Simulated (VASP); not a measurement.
A convergence study with VASP on Pd (fcc): one setting is varied, all else stays as given below, so the limit is that of these other settings.

```xyz
1
Lattice="0.0000 1.9450 1.9450 1.9450 0.0000 1.9450 1.9450 1.9450 0.0000" Properties=species:S:1:pos:R:3 pbc="T T T"
Pd     0.0000     0.0000     0.0000
```

All values below come from PBEsol GGA, VASP's PBE PAW potentials (set 64) (plane waves; VASP). The tightest run used: 550 eV cut-off, 26×26×26 Γ-centred mesh, tetrahedra with Blöchl corrections, potentials Pd.

The settings run are 4×4×4 mesh; 5×5×5 mesh; 7×7×7 mesh; 8×8×8 mesh; 9×9×9 mesh; 10×10×10 mesh; 11×11×11 mesh; 12×12×12 mesh; 13×13×13 mesh; 14×14×14 mesh; 15×15×15 mesh; 16×16×16 mesh; 17×17×17 mesh; 18×18×18 mesh; 19×19×19 mesh; 20×20×20 mesh; 21×21×21 mesh; 22×22×22 mesh; 23×23×23 mesh; 24×24×24 mesh; 25×25×25 mesh; 26×26×26 mesh. From which on does the stress (every component) stay within 0.1 GPa of the tightest run?

From 17×17×17 mesh on: it is off by 0.08 there and by no more than 0.1 in any finer run, while 16×16×16 mesh is off by 0.11.
| setting | E (eV/atom) | pressure (GPa) | irreducible k-points | difference judged (GPa) |
|---|---|---|---|---|
| 4×4×4 mesh | -6.1295 | -2.34 | 8 | 0.35 |
| 5×5×5 mesh | -5.7865 | 0.22 | 10 | 2.91 |
| 7×7×7 mesh | -5.9545 | -1.68 | 20 | 1.01 |
| 8×8×8 mesh | -5.9497 | -2.21 | 29 | 0.48 |
| 9×9×9 mesh | -5.9675 | -2.75 | 35 | 0.06 |
| 10×10×10 mesh | -5.9597 | -2.60 | 47 | 0.09 |
| 11×11×11 mesh | -5.9530 | -2.36 | 56 | 0.33 |
| 12×12×12 mesh | -5.9601 | -2.64 | 72 | 0.05 |
| 13×13×13 mesh | -5.9586 | -2.57 | 84 | 0.12 |
| 14×14×14 mesh | -5.9551 | -2.50 | 104 | 0.19 |
| 15×15×15 mesh | -5.9595 | -2.72 | 120 | 0.03 |
| 16×16×16 mesh | -5.9576 | -2.58 | 145 | 0.11 |
| 17×17×17 mesh | -5.9577 | -2.61 | 165 | 0.08 |
| 18×18×18 mesh | -5.9594 | -2.70 | 195 | 0.01 |
| 19×19×19 mesh | -5.9568 | -2.60 | 220 | 0.09 |
| 20×20×20 mesh | -5.9588 | -2.68 | 256 | 0.01 |
| 21×21×21 mesh | -5.9585 | -2.68 | 286 | 0.02 |
| 22×22×22 mesh | -5.9572 | -2.66 | 328 | 0.03 |
| 23×23×23 mesh | -5.9587 | -2.69 | 364 | 0.00 |
| 24×24×24 mesh | -5.9582 | -2.68 | 413 | 0.01 |
| 25×25×25 mesh | -5.9579 | -2.68 | 455 | 0.01 |
| 26×26×26 mesh | -5.9585 | -2.69 | 511 | 0.00 |

The compound is Pd in the fcc structure. The cell was not relaxed at this level.
